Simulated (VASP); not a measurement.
All values below come from vdW-DF-cx, VASP's PBE PAW potentials (set 64) (plane waves; VASP).

Input for VASP

### INCAR
```
LORBIT=11   # lm-projected
PREC=Accurate
LREAL=.FALSE.
LCHARG=.TRUE.
ISIF=2   # forces and stress, cell fixed
SYSTEM=MoSe2
GGA=CX
AGGAC=0.0
EDIFF=1E-7   # SCF stop (eV)
LWAVE=.FALSE.
ISMEAR=-5   # tetrahedra, Bloechl
ALGO=Normal
LUSE_VDW=.TRUE.
LASPH=.TRUE.   # aspherical one-centre terms
LMAXMIX=4   # l cut-off of mixed one-centre charges
ENCUT=520   # plane-wave cut-off (eV)
NELM=100   # most electronic steps
LEFG=.TRUE.
NEDOS=601   # DOS grid
```

POSCAR:
```
MoSe2
1
    1.6407605851    -2.8418811147     0.0000000000
    1.6407605851     2.8418811147     0.0000000000
    0.0000000000     0.0000000000    12.9792835506
Mo Se
2 4
Direct
  0.3333330000   0.6666670000   0.2500000000
  0.6666670000   0.3333330000   0.7500000000
  0.3333330000   0.6666670000   0.8791250114
  0.6666670000   0.3333330000   0.3791250114
  0.6666670000   0.3333330000   0.1208749886
  0.3333330000   0.6666670000   0.6208749886
```

KPOINTS:
```
Automatic mesh
0
gamma
9 9 2
```

POTCAR, in this order: Mo_sv Se (PBE.64 set). Program: vasp_std.

### Question
What will the output report for the number of irreducible k-points (NKPTS), largest plane-wave count, number of space-group operations, FFT grid (NGX, NGY, NGZ)?

### Answer

```json
{
  "number of irreducible k-points (NKPTS)": "24",
  "largest_plane_wave_count": "3312",
  "number_of_space_group_operations": "24",
  "FFT grid (NGX, NGY, NGZ)": "24 × 24 × 98"
}
```

The compound is MoSe2 in the 2H layered structure. It was relaxed first.
